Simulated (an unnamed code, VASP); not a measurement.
**One calculation of Nb2CS2, two programs**

```xyz
5
Lattice="3.2059 0.0000 0.0000 -1.6030 2.7764 0.0000 0.0000 0.0000 36.0622" Properties=species:S:1:pos:R:3 pbc="T T T"
Nb    0.0000    1.8510   18.2357
Nb    1.6030    0.9255   15.7643
C     0.0000    0.0000   17.0000
S     0.0000    0.0000   19.8975
S     0.0000    0.0000   14.1025
```

The cell was built by a generator and needn't be a form met in nature.

Alike in both runs: functional PBE; dispersion D3(BJ); k mesh 12 × 12 × 1; occupations gaussian, width 0.1 eV; no spin polarisation.

The unnamed code relaxed the structure, and its values are those at the end. VASP's run is a single point on that final structure, the one shown.

|  | VASP | unnamed code |
| --- | --- | --- |
| version | VASP 6.6.1 | unnamed code |
| potentials or method | VASP PAW PBE potentials, release 64 (Nb_sv, C, S) | scalar-relativistic, plane waves, PAW |
| plane-wave cutoff (eV) | 520 | 420 |
| valence electrons in the cell | 42 | 42 |

```tsv
	VASP	unnamed code	unnamed code less VASP
gap on the k mesh at the Fermi level (eV)	none	none	-
rms of the force components (eV/Å)	0.015	0.001	-0.0145
work function, face that differs most (eV)	5.78	5.85	+0.074
```

A gap of «none» marks a metal or a gap that the smearing closes.
